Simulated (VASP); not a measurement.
# LuP (rocksalt type) (Fm-3m) in VASP: single point with r2SCAN

Aim: the single point of LuP (rocksalt type) with r2SCAN.

Program: VASP 6.6.1. These are calculated values, not measurements. Logs are shortened: lines on timing, memory, paths and dates and some standing lists are left out, and cuts for length are marked.

### Step 1. The cell of the first run

It takes space group Fm-3m (No. 225, cubic). The conventional cell has a = 5.519 Å, b = 5.519 Å, c = 5.519 Å, α = 90.00°, β = 90.00°, γ = 90.00°. Lu (site symmetry m-3m) has 6 P at 2.76 Å within 3.6 Å. Within 3.6 Å of P (site symmetry m-3m) lie 6 Lu at 2.76 Å.

### Step 2. Single point, r2SCAN

File POSCAR:

```
LuP
1.0
    0.0000000000      2.7596432578      2.7596432578
    2.7596432578      0.0000000000      2.7596432578
    2.7596432578      2.7596432578      0.0000000000
Lu P
1 1
Direct
    0.0000000000      0.0000000000      0.0000000000
    0.5000000000      0.5000000000      0.5000000000
```

File INCAR.step1:

```
PREC = Accurate
ENCUT = 660
ISMEAR = -1
SIGMA = 0.08
LREAL = False
LASPH = True
NELM = 120
NBANDS = 22
GGA = PE
ALGO = Normal
EDIFF = 1E-5
LWAVE = True
LCHARG = False
GGA_COMPAT = False
```

File INCAR.step2:

```
PREC = Accurate
ENCUT = 660
EDIFF = 1E-6
ISMEAR = -1
SIGMA = 0.08
LREAL = False
LASPH = True
NELM = 120
ALGO = Normal
ISIF = 2
LWAVE = False
LCHARG = False
METAGGA = R2SCAN
LMIXTAU = True
NBANDS = 22
ISTART = 1
GGA_COMPAT = False
```

File KPOINTS:

```
Automatic mesh
0
Gamma
  14 14 14
```

Potentials or basis: VASP PAW PBE potentials, release 64 (Lu, P).

The run is started by

```console
> cat potpaw_PBE.64/Lu/POTCAR potpaw_PBE.64/P/POTCAR > POTCAR
> cp INCAR.step1 INCAR
> mpirun -np 1 vasp_std > vasp.out
> cp INCAR.step2 INCAR
> mpirun -np 1 vasp_std > vasp.out
```

OUTCAR:

```text
PREC = Accurate
   ENCUT = 660
   EDIFF = 1E-6
   ISMEAR = -1
   LREAL = False
   LASPH = True
   NELM = 120
   ISIF = 2
   METAGGA = R2SCAN
   ISTART = 1

 ion  position               nearest neighbor table
   1  0.000  0.000  0.000-   2 2.76   2 2.76   2 2.76   2 2.76   2 2.76   2 2.76
   2  0.500  0.500  0.500-   1 2.76   1 2.76   1 2.76   1 2.76   1 2.76   1 2.76

  LATTYP: Found a face centered cubic cell.
 ALAT       =     5.5192865156

  Lattice vectors:

 A1 = (   0.0000000000,   2.7596432578,   2.7596432578)
 A2 = (   2.7596432578,   0.0000000000,   2.7596432578)
 A3 = (   2.7596432578,   2.7596432578,   0.0000000000)

Analysis of symmetry for initial positions (statically):
=====================================================================
 Subroutine PRICEL returns:
 Original cell was already a primitive cell.

 Routine SETGRP: Setting up the symmetry group for a
 face centered cubic supercell.

 Subroutine GETGRP returns: Found 48 space group operations
 (whereof 48 operations were pure point group operations)
 out of a pool of 48 trial point group operations.

The static configuration has the point symmetry O_h .

Analysis of symmetry for dynamics (positions and initial velocities):
=====================================================================
 Subroutine PRICEL returns:
 Original cell was already a primitive cell.

 Routine SETGRP: Setting up the symmetry group for a
 face centered cubic supercell.

 Subroutine GETGRP returns: Found 48 space group operations
 (whereof 48 operations were pure point group operations)
 out of a pool of 48 trial point group operations.

The dynamic configuration has the point symmetry O_h .

 Subroutine INISYM returns: Found 48 space group operations
 (whereof 48 operations are pure point group operations),
 and found     1 'primitive' translations

----------------------------------------------------------------------------------------

                                     Primitive cell

  volume of cell :      42.0328

  direct lattice vectors                    reciprocal lattice vectors
     0.000000000  2.759643258  2.759643258    -0.181182839  0.181182839  0.181182839
     2.759643258  0.000000000  2.759643258     0.181182839 -0.181182839  0.181182839
     2.759643258  2.759643258  0.000000000     0.181182839  0.181182839 -0.181182839

  length of vectors
     3.902724922  3.902724922  3.902724922     0.313817883  0.313817883  0.313817883

  position of ions in fractional coordinates (direct lattice)
     0.000000000  0.000000000  0.000000000
     0.500000000  0.500000000  0.500000000

  ion indices of the primitive-cell ions
   primitive index   ion index
                 1           1
                 2           2

----------------------------------------------------------------------------------------

 KPOINTS: Automatic mesh

Automatic generation of k-mesh.
 Grid dimensions read from file:
 generate k-points for:   14   14   14

 Generating k-lattice:

  Cartesian coordinates                     Fractional coordinates (reciprocal lattice)
    -0.012941631  0.012941631  0.012941631     0.071428571  0.000000000  0.000000000
     0.012941631 -0.012941631  0.012941631     0.000000000  0.071428571  0.000000000
     0.012941631  0.012941631 -0.012941631     0.000000000  0.000000000  0.071428571

  Length of vectors
     0.022415563  0.022415563  0.022415563

  Shift w.r.t. Gamma in fractional coordinates (k-lattice)
     0.000000000  0.000000000  0.000000000

 Subroutine IBZKPT returns following result:
 ===========================================

 Found    104 irreducible k-points:

 Following reciprocal coordinates:
            Coordinates               Weight
  0.000000  0.000000  0.000000      1.000000
  0.071429  0.000000  0.000000      8.000000
  0.142857  0.000000  0.000000      8.000000
  0.214286  0.000000  0.000000      8.000000
  0.285714  0.000000  0.000000      8.000000
  0.357143  0.000000  0.000000      8.000000
[... 16 lines left out ...]
  0.214286  0.142857  0.000000     24.000000
  0.285714  0.142857  0.000000     24.000000
 [... further k-points ...]
   k-points           NKPTS =    104   k-points in BZ     NKDIM =    104   number of bands    NBANDS=     22
   number of dos      NEDOS =    301   number of ions     NIONS =      2
   total plane-waves  NPLWV =  46656
   dimension x,y,z NGX =    36 NGY =   36 NGZ =   36
   dimension x,y,z NGXF=    72 NGYF=   72 NGZF=   72
   ions per type =               1   1
   NGX,Y,Z   is equivalent  to a cutoff of  15.34, 15.34, 15.34 a.u.
   NGXF,Y,Z  is equivalent  to a cutoff of  30.67, 30.67, 30.67 a.u.
 SYSTEM =  unknown system
   PREC   = accura    normal or accurate (medium, high low for compatibility)
   ISTART =      1    job   : 0-new  1-cont  2-samecut
   ICHARG =      0    charge: 1-file 2-atom 10-const
   ISPIN  =      1    spin polarized calculation?
   LNONCOLLINEAR =      F non collinear calculations
   LSORBIT =      F    spin-orbit coupling
   LASPH  =      T    aspherical Exc in radial PAW
   ENCUT  =  660.0 eV  48.51 Ry    6.96 a.u.   8.18  8.18  8.18*2*pi/ulx,y,z
   NELM   =    120;   NELMIN=  2; NELMDL=  0     # of ELM steps
   EDIFF  = 0.1E-05   stopping-criterion for ELM
   LREAL  =      F    real-space projection
   EDIFFG = 0.1E-04   stopping-criterion for IOM
   NSW    =      0    number of steps for IOM
   IBRION =     -1    ionic relax: 0-MD 1-quasi-New 2-CG
   NFREE  =      0    steps in history (QN), initial steepest desc. (CG)
   ISIF   =      2    stress and relaxation
   ISYM   =      2    0-nonsym 1-usesym 2-fastsym
   POTIM  = 0.5000    time-step for ionic-motion
   TEBEG  =    0.0;   TEEND  =   0.0 temperature during run
   PSTRESS=    0.0 pullay stress
   NELECT =      30.0000    total number of electrons
   NUPDOWN=      -1.0000    fix difference up-down
   EMIN   =  10.00;   EMAX   =-10.00  energy-range for DOS
   EFERMI =   0.00;   METHOD = LEGACY
   ISMEAR =    -1;   SIGMA  =   0.08  broadening in eV -4-tet -1-fermi 0-gaus
   EFERMI_NEDOS =   21; number of points for ismear=-14 and -15
   IALGO  =     38    algorithm
   IMIX   =      4    mixing-type and parameters
     AMIX     =   0.40;   BMIX     =  1.00
     AMIX_MAG =   1.60;   BMIX_MAG =  1.00
  volume/ion in A,a.u.               =      21.02       141.83
  Fermi-wavevector in a.u.,A,eV,Ry     =   1.463027  2.764720 29.122558  2.140448
  Thomas-Fermi vector in A             =   2.579170
   LORBIT       =      0    0 simple, 1 ext, 2 COOP (PROOUT), +10 PAW based schemes
   METAGGA = R2SCAN    functional components
   LHFCALC =     F    Hartree Fock is set to
   AEXX    =    0.0000 exact exchange contribution
   IVDW    =     0    specifies the selected vdW correction
   LEPSILON=     F    determine dielectric tensor
   LRPA    =     F    only Hartree local field effects (RPA)
 non-spin polarized calculation
  energy-cutoff  :      660.00
  volume of cell :       42.03
 maximum number of plane-waves:      1639
 NGX is ok and might be reduce to    36
   NGX = 17   NGY = 17   NGZ = 17

 number of electron      30.0000006 magnetization

 Free energy of the ion-electron system (eV)
  ---------------------------------------------------
  ext. energy  EPLUGINS =         0.00000000
  ---------------------------------------------------
  free energy    TOTEN  =       -50.63010161 eV

  energy without entropy =      -50.62648524  energy(sigma->0) =      -50.62829342

 E-fermi :   4.1768     XC(G=0): -11.6734

 val. band max:        4.0616589360   @ k =   0.3571   0.3571   0.0000
 cond. band min:       4.1946147736   @ k =   0.5000   0.4286   0.0000
 fundamental gap:      0.1329558376
 Fermi energy:         4.1768347368

 k-point     1 :       0.0000    0.0000    0.0000
  band No.  band energies     occupation
      1     -53.3088      2.00000
      2     -23.2725      2.00000
      3     -23.2725      2.00000
      4     -23.2725      2.00000
      5      -7.5055      2.00000
      6      -0.6310      2.00000
[... 14 lines left out ...]
     21       9.2506      0.00000
     22      13.5929      0.00000

 k-point     2 :       0.0714    0.0000    0.0000
  band No.  band energies     occupation
      1     -53.3085      2.00000
      2     -23.2820      2.00000
      3     -23.2735      2.00000
      4     -23.2735      2.00000
      5      -7.4312      2.00000
      6      -0.6335      2.00000
[... 14 lines left out ...]
     21       9.5960      0.00000
     22      13.8347      0.00000

 k-point     3 :       0.1429    0.0000    0.0000
  band No.  band energies     occupation
      1     -53.3077      2.00000
      2     -23.3086      2.00000
      3     -23.2762      2.00000
      4     -23.2762      2.00000
      5      -7.2143      2.00000
      6      -0.6410      2.00000
[... 14 lines left out ...]
     21      10.4576      0.00000
     22      14.4559      0.00000

 k-point     4 :       0.2143    0.0000    0.0000
  band No.  band energies     occupation
      1     -53.3065      2.00000
      2     -23.3465      2.00000
      3     -23.2801      2.00000
      4     -23.2801      2.00000
      5      -6.8743      2.00000
      6      -0.6539      2.00000
[... 14 lines left out ...]
     21      11.4393      0.00000
     22      14.7589      0.00000

 k-point     5 :       0.2857    0.0000    0.0000
  band No.  band energies     occupation
      1     -53.3052      2.00000
      2     -23.3882      2.00000
      3     -23.2844      2.00000
      4     -23.2844      2.00000
      5      -6.4467      2.00000
      6      -0.6760      2.00000
[... 417 lines left out ...]
 k-point    22 :       0.1429    0.1429    0.0000
  band No.  band energies     occupation
      1     -53.3073      2.00000
      2     -23.3059      2.00000
      3     -23.2844      2.00000
      4     -23.2844      2.00000
      5      -7.1369      2.00000
      6      -0.6291      2.00000
[... 14 lines left out ...]
     21      11.3208      0.00000
     22      14.7712      0.00000

 k-point    23 :       0.2143    0.1429    0.0000
  band No.  band energies     occupation
      1     -53.3065      2.00000
      2     -23.3300      2.00000
      3     -23.2901      2.00000
      4     -23.2881      2.00000
      5      -6.9100      2.00000
      6      -0.6338      2.00000
[... 14 lines left out ...]
     21      12.3086      0.00000
     22      15.2575      0.00000

 k-point    24 :       0.2857    0.1429    0.0000
  band No.  band energies     occupation
      1     -53.3053      2.00000
      2     -23.3638      2.00000
      3     -23.2954      2.00000
      4     -23.2922      2.00000
      5      -6.5858      2.00000
      6      -0.6442      2.00000
[... 14 lines left out ...]
     21      12.7517      0.00000
     22      14.7046      0.00000

 [... further k-points ...]
[... 5 lines left out ...]
  --------------------------------------------------------------------------------------
  -------------------------------------------------------------------------------------
  Total        0.1503784      0.1503784      0.1503784     -0.0000000      0.0000000     -0.0000000
  in kB        5.7320120      5.7320120      5.7320120     -0.0000000      0.0000000     -0.0000000
  external PRESSURE =       5.7320120 kB  Pullay stress =       0.0000000 kB

 VOLUME and BASIS-vectors are now :
 -----------------------------------------------------------------------------
  energy-cutoff  :      660.00
  volume of cell :       42.03
      direct lattice vectors                 reciprocal lattice vectors
     0.000000000  2.759643258  2.759643258    -0.181182839  0.181182839  0.181182839
     2.759643258  0.000000000  2.759643258     0.181182839 -0.181182839  0.181182839
     2.759643258  2.759643258  0.000000000     0.181182839  0.181182839 -0.181182839

 POSITION                                       TOTAL-FORCE (eV/Angst)
 -----------------------------------------------------------------------------------
      0.00000      0.00000      0.00000         0.000000      0.000000      0.000000
      2.75964      2.75964      2.75964        -0.000000      0.000000     -0.000000
 -----------------------------------------------------------------------------------
    total drift:                               -0.000000      0.000000      0.000000

  FREE ENERGIE OF THE ION-ELECTRON SYSTEM (eV)
  ---------------------------------------------------
  free  energy   TOTEN  =       -50.6301016098 eV

  energy  without entropy=      -50.6264852393  energy(sigma->0) =      -50.62829342
```

Run time: 10 min. Hardware: 1 thread of Intel Xeon 8481C, shared host; peak memory 0.34 GiB.

Results:

| Item | Value |
| --- | --- |
| Free energy | -50.6301 eV |
| Pressure | 0.6 GPa |
| Band gap on the k mesh | zero (bands 15 and 16 overlap by 0.86 eV) |

Caveat: the PAW data sets were made with another functional, which shifts forces and pressure a little; spin-orbit coupling is left out, which moves the levels of the heavy elements.

The gap in the log of VASP goes by the Fermi energy; the results here count the filled bands.